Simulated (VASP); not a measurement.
# AlSiCN (an interface model) in VASP: a series of runs, part 2 of 2

VASP 6.6.1. The steps go on from the part before.

## Step 3: Electrostatic potential, PBE

This run uses another cell than the first one, of 10.49 Å³/atom, 1.010 times its volume.

Input file INCAR:

```
ALGO = Normal ; EDIFF = 1E-6
ENCUT = 520 ; GGA = PE
ISIF = 2 ; ISMEAR = 0
KPAR = 8 ; LASPH = True
LCHARG = True ; LREAL = False
LVHAR = True ; LWAVE = False
NELM = 100 ; PREC = Accurate
SIGMA = 0.05
```

Input file KPOINTS:

```
k-points
0
Gamma
  7 5 1
```

Input file POSCAR:

```
AlSiCN                                  
1.0
    3.0886333127      0.0000000000      0.0000000000
    0.0000000000      4.3679871200      0.0000000000
    0.0000000000      0.0000000000     24.8772314512
  Al              N               Si              C             
     8     8     8     8
Direct
     0.0000000000000000    0.9924004118110915    0.9992556843374952
     0.5000000000000000    0.4819933443404353    0.0623879241678555
     0.0000000000000000    0.9828998770465817    0.1256519168642966
     0.5000000000000000    0.4830923483211492    0.1881070922241731
     0.0000000000000000    0.9830848059576017    0.2512333772061696
     0.5000000000000000    0.4828873944412925    0.3136787611650521
     0.0000000000000000    0.9819541130332012    0.3769212058192273
     0.5000000000000000    0.4923614550013259    0.4400207676033963
     0.0000000000000000    0.2310733368248100    0.0632326251666697
     0.5000000000000000    0.7316357184770970    0.9988529569754161
     0.0000000000000000    0.2314412846279296    0.1884729414226676
     0.5000000000000000    0.7311939465781816    0.1251367296906135
     0.0000000000000000    0.2312076161460639    0.3141945356322533
     0.5000000000000000    0.7314416708219053    0.2508677955362914
     0.0000000000000000    0.2316816303082549    0.4404194141607708
     0.5000000000000000    0.7311045865831103    0.3760749051154165
     0.0000000000000000    0.0079417337556914    0.5023445090917152
     0.5000000000000000    0.5184132074694980    0.5642298075043410
     0.0000000000000000    0.0178600562942291    0.6260576827931595
     0.5000000000000000    0.5181247743227472    0.6886300167723917
     0.0000000000000000    0.0181278997183802    0.7505677336334122
     0.5000000000000000    0.5178672227344004    0.8131475394173600
     0.0000000000000000    0.0184151473867201    0.8749897007031954
     0.5000000000000000    0.5079444949061306    0.9369000512266356
     0.0000000000000000    0.2681336100495127    0.5633544078152875
     0.5000000000000000    0.7686086296954466    0.5028151289595576
     0.0000000000000000    0.2677615297637313    0.6882769612135203
     0.5000000000000000    0.7674716903353491    0.6265426646702522
     0.0000000000000000    0.2674592175904543    0.8126633201142039
     0.5000000000000000    0.7677504533953261    0.7509184505621337
     0.0000000000000000    0.2685580883174513    0.9364262506217331
     0.5000000000000000    0.7681087039448992    0.8758651634133388
```

Potentials or basis: VASP PAW PBE potentials, release 64 (Al, N, Si, C).

Run with:

```
$ cat potpaw_PBE.64/Al/POTCAR potpaw_PBE.64/N/POTCAR potpaw_PBE.64/Si/POTCAR potpaw_PBE.64/C/POTCAR > POTCAR
$ mpirun -np 8 vasp_std > vasp.out
```

OUTCAR:

```text
EDIFF = 1E-6
   ENCUT = 520
   GGA = PE
   ISIF = 2
   ISMEAR = 0
   LASPH = True
   LREAL = False
   NELM = 100
   PREC = Accurate

 ion  position               nearest neighbor table
   1  0.000  0.992  0.999-   9 1.90  10 1.92  10 1.92  31 1.97  24 3.04  24 3.04   2 3.07   2 3.07
                            23 3.09   2 3.13   2 3.13  24 3.14  24 3.14   3 3.14
   2  0.500  0.482  0.062-   9 1.89   9 1.89  12 1.90  10 1.92   1 3.07   1 3.07   3 3.10   3 3.10
                             3 3.11   3 3.11  24 3.12   4 3.13   1 3.13   1 3.13
   3  0.000  0.983  0.126-   9 1.89  12 1.90  12 1.90  11 1.90   4 3.09   4 3.09   4 3.09   4 3.09
                             2 3.10   2 3.10   2 3.11   2 3.11   5 3.12   1 3.14
   4  0.500  0.483  0.188-  11 1.90  11 1.90  14 1.90  12 1.90   3 3.09   3 3.09   3 3.09   3 3.09
                             5 3.10   5 3.10   5 3.10   5 3.10   6 3.12   2 3.13
   5  0.000  0.983  0.251-  14 1.90  14 1.90  11 1.90  13 1.90   6 3.09   6 3.09   6 3.09   6 3.09
                             4 3.10   4 3.10   4 3.10   4 3.10   3 3.12   7 3.13
   6  0.500  0.483  0.314-  16 1.89  13 1.90  13 1.90  14 1.90   5 3.09   5 3.09   5 3.09   5 3.09
                             7 3.10   7 3.10   7 3.11   7 3.11   4 3.12   8 3.14
   7  0.000  0.982  0.377-  16 1.89  16 1.89  13 1.90  15 1.92   8 3.07   8 3.07   6 3.10   6 3.10
                             6 3.11   6 3.11  17 3.12   5 3.13   8 3.13   8 3.13
   8  0.500  0.492  0.440-  16 1.90  15 1.92  15 1.92  26 1.97  17 3.04  17 3.04   7 3.07   7 3.07
                            18 3.09   7 3.13   7 3.13  17 3.14  17 3.14   6 3.14
   9  0.000  0.231  0.063-   3 1.89   2 1.89   2 1.89   1 1.90
[... 17 lines left out ...]
  22  0.500  0.518  0.813-  29 1.89  29 1.89  30 1.89  32 1.91  24 3.08  23 3.08  23 3.08  23 3.09
                            23 3.09  21 3.09  21 3.09  21 3.10  21 3.10  20 3.10
  23  0.000  0.018  0.875-  31 1.88  32 1.89  32 1.89  29 1.89  24 3.05  24 3.05  22 3.08  22 3.08
                            22 3.09  22 3.09   1 3.09  21 3.10  24 3.12  24 3.12
  24  0.500  0.508  0.937-  10 1.82  31 1.87  31 1.87  32 1.90   1 3.04   1 3.04  23 3.05  23 3.05
                            22 3.08  23 3.12  23 3.12   2 3.12   1 3.14   1 3.14
  25  0.000  0.268  0.563-  18 1.89  18 1.89  17 1.90  19 1.90
  26  0.500  0.769  0.503-  17 1.86  17 1.86  18 1.88   8 1.97
  27  0.000  0.268  0.688-  20 1.89  20 1.89  19 1.89  21 1.89
  28  0.500  0.767  0.627-  20 1.89  19 1.89  19 1.89  18 1.89
  29  0.000  0.267  0.813-  21 1.89  22 1.89  22 1.89  23 1.89
  30  0.500  0.768  0.751-  21 1.89  21 1.89  22 1.89  20 1.89
  31  0.000  0.269  0.936-  24 1.87  24 1.87  23 1.88   1 1.97
  32  0.500  0.768  0.876-  23 1.89  23 1.89  24 1.90  22 1.91

  LATTYP: Found a simple orthorhombic cell.
 ALAT       =     3.0886333127
 B/A-ratio  =     1.4142135624
 C/A-ratio  =     8.0544463951

  Lattice vectors:

 A1 = (   3.0886333127,   0.0000000000,   0.0000000000)
 A2 = (   0.0000000000,   4.3679871200,   0.0000000000)
 A3 = (   0.0000000000,   0.0000000000,  24.8772314512)

Analysis of symmetry for initial positions (statically):
=====================================================================
 Subroutine PRICEL returns:
 Original cell was already a primitive cell.

 Routine SETGRP: Setting up the symmetry group for a
 simple orthorhombic supercell.

 Subroutine GETGRP returns: Found  2 space group operations
 (whereof  2 operations were pure point group operations)
 out of a pool of  8 trial point group operations.

The static configuration has the point symmetry C_1h.

Analysis of symmetry for dynamics (positions and initial velocities):
=====================================================================
 Subroutine PRICEL returns:
 Original cell was already a primitive cell.

 Routine SETGRP: Setting up the symmetry group for a
 simple orthorhombic supercell.

[... 140 lines left out ...]
   NGXF,Y,Z  is equivalent  to a cutoff of  25.84, 24.36, 25.66 a.u.
 SYSTEM =  unknown system
   PREC   = accura    normal or accurate (medium, high low for compatibility)
   ISTART =      0    job   : 0-new  1-cont  2-samecut
   ICHARG =      2    charge: 1-file 2-atom 10-const
   ISPIN  =      1    spin polarized calculation?
   LNONCOLLINEAR =      F non collinear calculations
   LSORBIT =      F    spin-orbit coupling
   LASPH  =      T    aspherical Exc in radial PAW
   ENCUT  =  520.0 eV  38.22 Ry    6.18 a.u.   5.74  8.12 46.26*2*pi/ulx,y,z
   NELM   =    100;   NELMIN=  2; NELMDL= -5     # of ELM steps
   EDIFF  = 0.1E-05   stopping-criterion for ELM
   LREAL  =      F    real-space projection
   EDIFFG = 0.1E-04   stopping-criterion for IOM
   NSW    =      0    number of steps for IOM
   IBRION =     -1    ionic relax: 0-MD 1-quasi-New 2-CG
   NFREE  =      0    steps in history (QN), initial steepest desc. (CG)
   ISIF   =      2    stress and relaxation
   ISYM   =      2    0-nonsym 1-usesym 2-fastsym
   POTIM  = 0.5000    time-step for ionic-motion
   TEBEG  =    0.0;   TEEND  =   0.0 temperature during run
   PSTRESS=    0.0 pullay stress
   NELECT =     128.0000    total number of electrons
   NUPDOWN=      -1.0000    fix difference up-down
   EMIN   =  10.00;   EMAX   =-10.00  energy-range for DOS
   EFERMI =   0.00;   METHOD = LEGACY
   ISMEAR =     0;   SIGMA  =   0.05  broadening in eV -4-tet -1-fermi 0-gaus
   EFERMI_NEDOS =   21; number of points for ismear=-14 and -15
   IALGO  =     38    algorithm
   IMIX   =      4    mixing-type and parameters
     AMIX     =   0.40;   BMIX     =  1.00
     AMIX_MAG =   1.60;   BMIX_MAG =  1.00
  volume/ion in A,a.u.               =      10.49        70.78
  Fermi-wavevector in a.u.,A,eV,Ry     =   1.187212  2.243505 19.177032  1.409472
  Thomas-Fermi vector in A             =   2.323368
   LORBIT       =      0    0 simple, 1 ext, 2 COOP (PROOUT), +10 PAW based schemes
   GGA     = PE    functional components
   LHFCALC =     F    Hartree Fock is set to
   AEXX    =    0.0000 exact exchange contribution
   IVDW    =     0    specifies the selected vdW correction
   LEPSILON=     F    determine dielectric tensor
   LRPA    =     F    only Hartree local field effects (RPA)
 non-spin polarized calculation
 Gauss-broadening in eV      SIGMA  =   0.05
  energy-cutoff  :      520.00
  volume of cell :      335.62
 maximum number of plane-waves:      9100
 NGX is ok and might be reduce to    24
   NGX = 11   NGY = 17   NGZ = 93

 number of electron     128.0000005 magnetization

 Free energy of the ion-electron system (eV)
  ---------------------------------------------------
  ext. energy  EPLUGINS =         0.00000000
  ---------------------------------------------------
  free energy    TOTEN  =      -238.79794109 eV

  energy without entropy =     -238.79794109  energy(sigma->0) =     -238.79794109

 E-fermi :   8.0266     XC(G=0): -11.1001

 val. band max:        7.7908740276   @ k =   0.0000   0.0000   0.0000
 cond. band min:       9.2461378386   @ k =   0.0000   0.0000   0.0000
 fundamental gap:      1.4552638110
 Fermi energy:         8.0266055179

 k-point     1 :       0.0000    0.0000    0.0000
  band No.  band energies     occupation
      1      -8.7889      2.00000
      2      -8.6098      2.00000
      3      -8.2659      2.00000
      4      -7.7768      2.00000
      5      -7.3767      2.00000
      6      -7.1015      2.00000
[... 937 lines left out ...]
     75      13.0588      0.00000
     76      13.2152      0.00000
 [bands above 76 left out]

------------------------ aborting loop because EDIFF is reached ----------------------------------------

  FORCE on cell =-STRESS in cart. coord.  units (eV):
  Direction    XX          YY          ZZ          XY          YZ          ZX
  --------------------------------------------------------------------------------------
  -------------------------------------------------------------------------------------
  Total        6.1370075      4.9039043      0.2106141      0.0000000      0.0009698      0.0000000
  in kB       29.2966179     23.4100758      1.0054216      0.0000000      0.0046295      0.0000000
  external PRESSURE =      17.9040384 kB  Pullay stress =       0.0000000 kB

 VOLUME and BASIS-vectors are now :
 -----------------------------------------------------------------------------
  energy-cutoff  :      520.00
  volume of cell :      335.62
      direct lattice vectors                 reciprocal lattice vectors
     3.088633313  0.000000000  0.000000000     0.323767796  0.000000000  0.000000000
     0.000000000  4.367987120  0.000000000     0.000000000  0.228938404  0.000000000
     0.000000000  0.000000000 24.877231451     0.000000000  0.000000000  0.040197399

 POSITION                                       TOTAL-FORCE (eV/Angst)
 -----------------------------------------------------------------------------------
      0.00000      4.33479     24.85871         0.000000     -0.000364      0.015639
      1.54432      2.10534      1.55204         0.000000     -0.008682      0.003037
      0.00000      4.29329      3.12587         0.000000     -0.004332      0.002639
      1.54432      2.11014      4.67958         0.000000     -0.010412      0.004538
      0.00000      4.29410      6.24999         0.000000     -0.010150     -0.007346
      1.54432      2.10925      7.80346         0.000000     -0.005449     -0.006283
[... 24 lines left out ...]
      0.00000      1.17306     23.29569         0.000000      0.017365      0.006219
      1.54432      3.35509     21.78910         0.000000      0.002326      0.001240
 -----------------------------------------------------------------------------------
    total drift:                                0.000000      0.001136      0.000503

  FREE ENERGIE OF THE ION-ELECTRON SYSTEM (eV)
  ---------------------------------------------------
  free  energy   TOTEN  =      -238.7979410879 eV

  energy  without entropy=     -238.7979410879  energy(sigma->0) =     -238.79794109
```

Wall time 3.6 min (8 MPI ranks of AMD EPYC 7R43 (Zen 3), shared host); peak memory 0.51 GiB.

What came out:

```yaml
Free_energy: -238.7979 eV
Pressure: 1.8 GPa
Largest_force: 0.019 eV/Å
Band_gap_on_the_k_mesh: 1.46 eV, direct
```

Forces in eV/Å, atoms in the order of the input:
```
Al   0.000  0.000  0.016
Al   0.000 -0.009  0.003
Al   0.000 -0.004  0.003
Al   0.000 -0.010  0.005
Al   0.000 -0.010 -0.007
Al   0.000 -0.005 -0.006
Al   0.000 -0.008 -0.006
Al   0.000  0.001 -0.016
N    0.000  0.000  0.002
N    0.000  0.001  0.008
N    0.000 -0.006 -0.018
N    0.000  0.007 -0.003
N    0.000  0.007  0.000
N    0.000 -0.006  0.015
N    0.000  0.000 -0.008
N    0.000  0.000 -0.004
Si   0.000  0.012 -0.006
Si   0.000  0.000 -0.006
Si   0.000 -0.012 -0.001
Si   0.000 -0.006  0.000
Si   0.000 -0.006  0.002
Si   0.000 -0.012  0.003
Si   0.000  0.000  0.008
Si   0.000  0.013  0.008
C    0.000  0.003  0.001
C    0.000  0.016 -0.005
C    0.000  0.009 -0.001
C    0.000 -0.001  0.002
C    0.000 -0.001 -0.001
C    0.000  0.009  0.004
C    0.000  0.017  0.006
C    0.000  0.002  0.001
```

Stress tensor (GPa, compression positive):
```
2.93 0.00 0.00
0.00 2.34 0.00
0.00 0.00 0.10
```

Levels at points of the mesh, in eV from the valence-band top:
```tsv
k point	band 62	band 63	band 64	band 65	band 66	band 67
(0.00, 0.00, 0.00)	-0.17	-0.11	0.00	1.46	2.12	2.18
```
